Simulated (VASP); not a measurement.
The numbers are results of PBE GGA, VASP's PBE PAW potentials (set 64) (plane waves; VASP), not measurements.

A VASP calculation is set up with these files.

POSCAR:
```
Au
1
    0.0000000000     2.0808000000     2.0808000000
    2.0808000000     0.0000000000     2.0808000000
    2.0808000000     2.0808000000     0.0000000000
Au
1
Direct
  0.0000000000   0.0000000000   0.0000000000
```

**KPOINTS**
```
Regular mesh
0
gamma
 14 14 14
0 0 0
```

### INCAR
```
SYSTEM = Au
PREC = Accurate; ENCUT = 400; LREAL = F
LASPH = T; ISYM = -1
EDIFF = 1E-6; NELM = 100; ALGO = Normal
LMAXMIX = 6
ISMEAR = 1; SIGMA = 0.1
GGA = PE
ISIF = 2
LWAVE = F; LCHARG = F
```

POTCAR, in this order: Au (PBE.64 set). Program: vasp_std.

The run wrote:

### OSZICAR
```
       N       E                     dE             d eps       ncg     rms          rms(c)
DAV:   1     0.307482268695E+02    0.30748E+02   -0.49736E+03 59853   0.857E+02
DAV:   2    -0.323445414739E+01   -0.33983E+02   -0.31633E+02 50967   0.167E+02
DAV:   3    -0.347994536957E+01   -0.24549E+00   -0.24427E+00 58500   0.147E+01
DAV:   4    -0.348059184963E+01   -0.64648E-03   -0.64647E-03 54920   0.795E-01
DAV:   5    -0.348059622517E+01   -0.43755E-05   -0.43747E-05 55499   0.625E-02    0.791E+00
DAV:   6    -0.323555798658E+01    0.24504E+00   -0.83779E-01 50458   0.884E+00    0.516E+00
DAV:   7    -0.321965895340E+01    0.15899E-01   -0.66201E-02 53312   0.247E+00    0.260E+00
DAV:   8    -0.321781059016E+01    0.18484E-02   -0.13859E-03 51884   0.374E-01    0.231E-01
DAV:   9    -0.321779710443E+01    0.13486E-04   -0.97259E-06 53614   0.337E-02    0.352E-02
DAV:  10    -0.321780307452E+01   -0.59701E-05   -0.32685E-06 53185   0.228E-02    0.480E-03
DAV:  11    -0.321780294764E+01    0.12689E-06   -0.48288E-08 25541   0.217E-03
   1 F= -.32178029E+01 E0= -.32180017E+01  d E =0.596134E-03
```

File OUTCAR:
```
------------------------ aborting loop because EDIFF is reached ----------------------------------------
  FORCE on cell =-STRESS in cart. coord.  units (eV):
  Direction    XX          YY          ZZ          XY          YZ          ZX
  --------------------------------------------------------------------------------------
  Total       -0.0783978     -0.0783983     -0.0783979     -0.0000015     -0.0000016     -0.0000023
  in kB       -6.9709752     -6.9710163     -6.9709834     -0.0001352     -0.0001428     -0.0002027
  external PRESSURE =      -6.9709916 kB  Pullay stress =       0.0000000 kB
  volume of cell :       18.02
      direct lattice vectors                 reciprocal lattice vectors
     0.000000000  2.080800000  2.080800000    -0.240292195  0.240292195  0.240292195
     2.080800000  0.000000000  2.080800000     0.240292195 -0.240292195  0.240292195
     2.080800000  2.080800000  0.000000000     0.240292195  0.240292195 -0.240292195
 POSITION                                       TOTAL-FORCE (eV/Angst)
 -----------------------------------------------------------------------------------
      0.00000      0.00000      0.00000         0.000000     -0.000000     -0.000000
 -----------------------------------------------------------------------------------
    total drift:                                0.000000     -0.000000     -0.000000
  FREE ENERGIE OF THE ION-ELECTRON SYSTEM (eV)
  ---------------------------------------------------
  free  energy   TOTEN  =        -3.2178029476 eV

  energy  without entropy=       -3.2183990815  energy(sigma->0) =       -3.21800166
```
(Selected blocks of OUTCAR.)

File OUTCAR:
```
 val. band max:        8.4176653078   @ k =  -0.4286   0.5000   0.5000

 cond. band min:       8.5527582017   @ k =  -0.3571   0.5000  -0.1429


 Fermi energy:         8.4778301683

 k-point     1 :       0.0000    0.0000    0.0000
  band No.  band energies     occupation
      1      -0.7087      2.00000
      2       4.1654      2.00000
      3       4.1654      2.00000
      4       4.1654      2.00000
      5       5.5375      2.00000
      6       5.5375      2.00000
      7      23.1556      0.00000
      8      26.8345      0.00000
      9      26.8345      0.00000

 k-point     2 :       0.0714    0.0000    0.0000
  band No.  band energies     occupation
      1      -0.5397      2.00000
      2       4.1145      2.00000
      3       4.2210      2.00000
      4       4.2210      2.00000
      5       5.5139      2.00000
      6       5.5139      2.00000
      7      23.3316      0.00000
      8      25.7312      0.00000
      9      27.0156      0.00000

 k-point     3 :       0.1429    0.0000    0.0000
  band No.  band energies     occupation
      1      -0.0557      2.00000
      2       4.0032      2.00000
      3       4.3494      2.00000
      4       4.3494      2.00000
      5       5.4847      2.00000
      6       5.4847      2.00000
      7      23.1504      0.00000
      8      24.1588      0.00000
      9      27.4872      0.00000

 k-point     4 :       0.2143    0.0000    0.0000
  band No.  band energies     occupation
      1       0.6488      2.00000
      2       3.9687      2.00000
      3       4.4318      2.00000
      4       4.4318      2.00000
      5       5.5728      2.00000
      6       5.5728      2.00000
      7      20.7455      0.00000
      8      24.2296      0.00000
      9      27.9232      0.00000

 k-point     5 :       0.2857    0.0000    0.0000
  band No.  band energies     occupation
      1       1.3248      2.00000
      2       4.3007      2.00000
      3       4.3818      2.00000
...
```

Unless said otherwise, spin-orbit coupling is left out, though it shifts the bands of the heavy elements here.

The crystal is Au in the fcc structure, a metal: the "val. band max" and "cond. band min" in the log are only the mesh's nearest levels below and above the Fermi energy, not the edges of a gap. The cell was not relaxed at this level. The run is one of a series of settings (ISYM = -1 against the base run), some of them coarse on purpose.
